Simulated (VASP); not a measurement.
Method: PBEsol GGA, VASP's PBE PAW potentials (set 64) (plane waves; VASP).

Input for VASP

KPOINTS:
```
kpoints
0
Gamma
  15 15 15
```

### INCAR
```
ALGO = Normal
EDIFF = 1E-6
EDIFFG = -0.02
ENCUT = 620
GGA = PS
IBRION = 2
ISIF = 3
ISMEAR = 1
LASPH = T
LCHARG = F
LMAXMIX = 4
LREAL = F
LWAVE = F
NELM = 100
NSW = 40
PREC = Accurate
PSTRESS = 100
SIGMA = 0.1
SYSTEM = TiN
```

POSCAR:
```
TiN
1.0
  0.0000000000   2.0809617598   2.0809617598
  2.0809617598   0.0000000000   2.0809617598
  2.0809617598   2.0809617598   0.0000000000
Ti N
1 1
Cartesian
  0.0000000000   0.0000000000   0.0000000000
  2.0809617598   2.0809617598   2.0809617598
```

POTCAR, in this order: Ti_sv N (PBE.64 set). Program: vasp_std.

Question: Predict the energy per atom (σ→0, without the pressure–volume term), band gap (on the k-mesh).

Answer: 
| Property | Result |
|---|---|
| energy per atom (σ→0) | -10.382 eV/atom |
| band gap (on the k-mesh) | none (metal, semimetal or under 0.01 eV) |

OSZICAR:
```
...
DAV:   8    -0.208527735675E+02   -0.60212E-01   -0.99699E-01  3056   0.146E+01    0.458E+00
DAV:   9    -0.207697250038E+02    0.83049E-01   -0.21163E-01  3052   0.755E+00    0.121E+00
DAV:  10    -0.207675679084E+02    0.21571E-02   -0.87126E-02  3084   0.450E+00    0.791E-01
DAV:  11    -0.207645659866E+02    0.30019E-02   -0.12557E-02  3084   0.175E+00    0.118E-01
DAV:  12    -0.207644947892E+02    0.71197E-04   -0.79393E-04  4372   0.425E-01    0.311E-02
DAV:  13    -0.207645020208E+02   -0.72316E-05   -0.56896E-05  3380   0.104E-01    0.586E-03
DAV:  14    -0.207645022299E+02   -0.20905E-06   -0.26665E-06  2948   0.175E-02
   1 F= -.19639608E+02 E0= -.19639682E+02  d E =-.196396E+02
```

The compound is TiN in the rock salt structure. It was relaxed first under an external pressure of 10 GPa. F and E0 in the last line of OSZICAR include the pressure–volume term, which the energy per atom leaves out. The electron count is odd and the run is not spin-polarised, which forces a metal.
